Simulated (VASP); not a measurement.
All values below come from PBE GGA, VASP's PBE PAW potentials (set 64) (plane waves; VASP).

VASP ran on this input.

**POSCAR**
```
Ge(111) with 2 SiH3 and H
1
    8.1458700000     0.0000000000     0.0000000000
   -4.0729350000     7.0545300000     0.0000000000
    0.0000000000     0.0000000000    30.3779970000
Ge H Si
32 12 2
Direct
  0.0000442184   0.0000385851   0.2997820285
  0.1667874554   0.3334107733   0.3259223906
  0.1668564779   0.3334540809   0.4077819983
  0.3333561342   0.1666951867   0.4353356917
  0.3335353457   0.1667892516   0.5177679946
  0.0001301584   0.9999957875   0.5454988856
  0.0016132731   0.0002853820   0.6276996113
  0.1661482698   0.3324253516   0.6556056475
  0.0000442184   0.5000385851   0.2997820285
  0.1667874554   0.8334107733   0.3259223906
  0.1668564779   0.8334540809   0.4077819983
  0.3333561342   0.6666951867   0.4353356917
  0.3335353457   0.6667892516   0.5177679946
  0.0001301584   0.4999957875   0.5454988856
  0.0016132731   0.5002853820   0.6276996113
  0.1661482698   0.8324253516   0.6556056475
  0.5000609387   0.0000449319   0.2997282963
  0.6666537009   0.3333383985   0.3259028139
  0.6665003192   0.3332561114   0.4077586760
  0.8333573517   0.1666639818   0.4352468108
  0.8330851581   0.1665519994   0.5177091348
  0.4996386318   0.9998405302   0.5458023969
  0.4983138148   0.9992591481   0.6278207634
  0.6672275683   0.3337129083   0.6535817667
  0.5000609387   0.5000449319   0.2997282963
  0.6666537009   0.8333383985   0.3259028139
  0.6665003192   0.8332561114   0.4077586760
  0.8333573517   0.6666639818   0.4352468108
  0.8330851581   0.6665519994   0.5177091348
  0.4996386318   0.4998405302   0.5458023969
  0.4983138148   0.4992591481   0.6278207634
  0.6672275683   0.8337129083   0.6535817667
  0.0000422680   0.0000371238   0.2480635457
  0.0000422680   0.5000371238   0.2480635457
  0.5000347553   0.0000301674   0.2480209372
  0.5000347553   0.5000301674   0.2480209372
  0.0896445541   0.9504512634   0.7526961345
  0.0425000232   0.6405534377   0.7527504014
  0.3665104782   0.9106736297   0.7523150396
  0.0896445541   0.4504512634   0.7526961345
  0.0425000232   0.1405534377   0.7527504014
  0.3665104782   0.4106736297   0.7523150396
  0.6668269102   0.8333120364   0.7052460465
  0.6668269102   0.3333120364   0.7052460465
  0.1689251947   0.8343969335   0.7354519883
  0.1689251947   0.3343969335   0.7354519883
```

**INCAR**
```
IDIPOL  =  3
GGA  =  PE   # PBE
NELM  =  100   # most electronic steps
DIPOL  =  0.5 0.5 0.5
SYMPREC  =  1E-4
LASPH  =  .TRUE.   # aspherical one-centre terms
LVHAR  =  .TRUE.
ALGO  =  Normal
LCHARG  =  .FALSE.
LREAL  =  Auto   # projection in real space or not
ISMEAR  =  0   # Gaussian
SIGMA  =  0.05   # width (eV)
LDIPOL  =  .TRUE.
NELMIN  =  4
EDIFF  =  1E-6   # SCF stop (eV)
LWAVE  =  .FALSE.
SYSTEM  =  Ge(111) with 2 SiH3 and H
LORBIT  =  11
PREC  =  Normal
ENCUT  =  450
LMAXMIX  =  4
```

### KPOINTS
```
Regular mesh
0
gamma
  4 4 1
```

POTCAR, in this order: Ge H Si (PBE.64 set). Program: vasp_std. Read from the step before: WAVECAR.

Output of the run:

### OUTCAR
```
 ion  position               nearest neighbor table
   1  0.000  0.000  0.300-  33 1.57  26 2.48  10 2.48   2 2.48
   2  0.167  0.333  0.326-  25 2.48   9 2.48   1 2.48   3 2.49
   3  0.167  0.333  0.408-   2 2.49  12 2.50   4 2.50  20 2.50
   4  0.333  0.167  0.435-  19 2.50  11 2.50   3 2.50   5 2.50
   5  0.334  0.167  0.518-   6 2.50  30 2.50  22 2.50   4 2.50
   6  0.000  1.000  0.545-   7 2.50   5 2.50  29 2.50  21 2.50
   7  0.002  0.000  0.628-  32 2.49   8 2.49  16 2.49   6 2.50
   8  0.166  0.332  0.656-  46 2.43  31 2.49   7 2.49  15 2.49
   9  0.000  0.500  0.300-  34 1.57  18 2.48   2 2.48  10 2.48
  10  0.167  0.833  0.326-  17 2.48   1 2.48   9 2.48  11 2.49
  11  0.167  0.833  0.408-  10 2.49   4 2.50  12 2.50  28 2.50
  12  0.333  0.667  0.435-  27 2.50   3 2.50  11 2.50  13 2.50
  13  0.334  0.667  0.518-  14 2.50  22 2.50  30 2.50  12 2.50
  14  0.000  0.500  0.545-  15 2.50  13 2.50  21 2.50  29 2.50
  15  0.002  0.500  0.628-  24 2.49  16 2.49   8 2.49  14 2.50
  16  0.166  0.832  0.656-  45 2.43  23 2.49  15 2.49   7 2.49
  17  0.500  0.000  0.300-  35 1.57  18 2.48  26 2.48  10 2.48
  18  0.667  0.333  0.326-  17 2.48  25 2.48   9 2.48  19 2.49
  19  0.667  0.333  0.408-  18 2.49   4 2.50  28 2.50  20 2.50
  20  0.833  0.167  0.435-  27 2.50  19 2.50   3 2.50  21 2.51
  21  0.833  0.167  0.518-  14 2.50   6 2.50  22 2.50  20 2.51
  22  0.500  1.000  0.546-  23 2.49  13 2.50   5 2.50  21 2.50
  23  0.498  0.999  0.628-  24 2.49  32 2.49  16 2.49  22 2.49
  24  0.667  0.334  0.654-  44 1.57  23 2.49  31 2.49  15 2.49
...
```

### OSZICAR
```
       N       E                     dE             d eps       ncg     rms          rms(c)
DAV:   1    -0.192876011174E+03   -0.19288E+03   -0.16873E-05  2080   0.144E-02    0.362E-03
DAV:   2    -0.192876009460E+03    0.17149E-05   -0.77198E-06  2312   0.113E-02    0.220E-03
DAV:   3    -0.192876009160E+03    0.29948E-06   -0.21310E-06  1808   0.426E-03    0.131E-03
DAV:   4    -0.192876009137E+03    0.22967E-07   -0.68651E-07  1256   0.235E-03
   1 F= -.19287601E+03 E0= -.19287601E+03  d E =-.155057E-05
```

File OUTCAR:
```
------------------------ aborting loop because EDIFF is reached ----------------------------------------
  FORCE on cell =-STRESS in cart. coord.  units (eV):
  Direction    XX          YY          ZZ          XY          YZ          ZX
  --------------------------------------------------------------------------------------
  Total        2.3936208      4.1907777     -1.1400385     -2.0311797      0.0808480     -0.0939043
  in kB        2.1968542      3.8462766     -1.0463221     -1.8642074      0.0742019     -0.0861849
  external PRESSURE =       1.6656029 kB  Pullay stress =       0.0000000 kB
  volume of cell :     1745.68
      direct lattice vectors                 reciprocal lattice vectors
     8.145870000  0.000000000  0.000000000     0.122761596  0.070876444  0.000000000
    -4.072935000  7.054530000  0.000000000     0.000000000  0.141752888  0.000000000
     0.000000000  0.000000000 30.377997000     0.000000000  0.000000000  0.032918563
 POSITION                                       TOTAL-FORCE (eV/Angst)
 -----------------------------------------------------------------------------------
      0.00020      0.00027      9.10678        -0.000886      0.001168      0.006841
      0.00067      2.35206      9.90087         0.000174      0.001896      0.002008
      0.00105      2.35236     12.38760         0.001026      0.001743      0.018012
      2.03654      1.17596     13.22463         0.000475      0.003220      0.013612
      2.03761      1.17662     15.72875        -0.003903     -0.001435     -0.018422
     -4.07186      7.05450     16.57116         0.011458      0.005789     -0.034967
      0.01198      0.00201     19.06826        -0.011791     -0.019875     -0.032410
     -0.00052      2.34510     19.91599         0.008596     -0.009061     -0.014250
     -2.03626      3.52754      9.10678        -0.000886      0.001168      0.006841
     -2.03580      5.87932      9.90087         0.000174      0.001896      0.002008
     -2.03541      5.87963     12.38760         0.001026      0.001743      0.018012
      0.00007      4.70322     13.22463         0.000475      0.003220      0.013612
      0.00115      4.70388     15.72875        -0.003903     -0.001435     -0.018422
     -2.03539      3.52724     16.57116         0.011458      0.005789     -0.034967
     -2.02449      3.52928     19.06826        -0.011791     -0.019875     -0.032410
     -2.03699      5.87237     19.91599         0.008596     -0.009061     -0.014250
      4.07325      0.00032      9.10515        -0.000792      0.001016      0.003250
      4.07281      2.35155      9.90027        -0.001206      0.000751     -0.000686
      4.07189      2.35097     12.38689        -0.002892     -0.001745      0.012464
      6.10961      1.17574     13.22193        -0.004132     -0.001748      0.056733
      6.10785      1.17495     15.72697         0.004486     -0.000788      0.029991
     -0.00229      7.05341     16.58038         0.020347      0.014559     -0.051481
     -0.01072      7.04930     19.07194         0.012294      0.005104     -0.003701
      4.07596      2.35419     19.85450        -0.006852     -0.003783     -0.058217
      2.03678      3.52758      9.10515        -0.000792      0.001016      0.003250
      2.03634      5.87881      9.90027        -0.001206      0.000751     -0.000686
      2.03543      5.87823     12.38689        -0.002892     -0.001745      0.012464
      4.07314      4.70300     13.22193        -0.004132     -0.001748      0.056733
      4.07138      4.70221     15.72697         0.004486     -0.000788      0.029991
      2.03417      3.52614     16.58038         0.020347      0.014559     -0.051481
      2.02575      3.52204     19.07194         0.012294      0.005104     -0.003701
      2.03949      5.88145     19.85450        -0.006852     -0.003783     -0.058217
      0.00019      0.00026      7.53567        -0.001515      0.000013      0.028332
     -2.03627      3.52753      7.53567        -0.001515      0.000013      0.028332
      4.07310      0.00021      7.53438        -0.002243     -0.000534      0.023105
      2.03663      3.52748      7.53438        -0.002243     -0.000534      0.023105
     -3.14089      6.70499     22.86540         0.077137      0.066127     -0.008399
     -2.26273      4.51880     22.86705        -0.032762      0.028371      0.000978
     -0.72357      6.42437     22.85382         0.006979     -0.064899      0.004965
     -1.10443      3.17772     22.86540         0.077137      0.066127     -0.008399
     -0.22627      0.99154     22.86705        -0.032762      0.028371      0.000978
      1.31290      2.89711     22.85382         0.006979     -0.064899      0.004965
      2.03786      5.87862     21.42396        -0.000883     -0.000836      0.021164
      4.07433      2.35136     21.42396        -0.000883     -0.000836      0.021164
     -2.02240      5.88628     22.34156        -0.073114     -0.025052      0.001077
      0.01407      2.35901     22.34156        -0.073114     -0.025052      0.001077
 -----------------------------------------------------------------------------------
    total drift:                                0.096331      0.016160      0.027170
  FREE ENERGIE OF THE ION-ELECTRON SYSTEM (eV)
  ---------------------------------------------------
  free  energy   TOTEN  =      -192.8760091371 eV

  energy  without entropy=     -192.8760075865  energy(sigma->0) =     -192.87600836

 total charge

# of ion       s       p       d       tot
------------------------------------------
    1        1.109   1.282   0.067   2.459
    2        1.123   1.235   0.055   2.412
    3        1.129   1.216   0.055   2.400
    4        1.132   1.208   0.054   2.394
    5        1.132   1.206   0.054   2.391
    6        1.131   1.208   0.054   2.393
    7        1.127   1.216   0.055   2.397
    8        1.119   1.255   0.054   2.428
    9        1.109   1.282   0.067   2.459
   10        1.123   1.235   0.055   2.412
   11        1.129   1.216   0.055   2.400
   12        1.132   1.208   0.054   2.394
   13        1.132   1.206   0.054   2.391
   14        1.131   1.208   0.054   2.393
   15        1.127   1.216   0.055   2.397
   16        1.119   1.255   0.054   2.428
   17        1.110   1.282   0.067   2.459
   18        1.123   1.235   0.055   2.412
   19        1.129   1.216   0.055   2.400
   20        1.132   1.207   0.054   2.393
   21        1.133   1.203   0.054   2.390
   22        1.130   1.210   0.054   2.394
   23        1.125   1.225   0.054   2.404
   24        1.110   1.282   0.067   2.459
   25        1.110   1.282   0.067   2.459
   26        1.123   1.235   0.055   2.412
   27        1.129   1.216   0.055   2.400
   28        1.132   1.207   0.054   2.393
   29        1.133   1.203   0.054   2.390
   30        1.130   1.210   0.054   2.394
   31        1.125   1.225   0.054   2.404
   32        1.110   1.282   0.067   2.459
   33        0.527   0.011   0.000   0.538
   34        0.527   0.011   0.000   0.538
   35        0.527   0.011   0.000   0.538
   36        0.527   0.011   0.000   0.538
   37        0.575   0.016   0.000   0.590
   38        0.574   0.015   0.000   0.589
...
```
(Selected blocks of OUTCAR.)

This is a single-point run with the atoms held fixed. Its electronic loop converged, but the geometry is not fully relaxed: forces of up to 0.10 eV/Å remain.

The cell is a thin slab with vacuum, built from Ge (diamond).
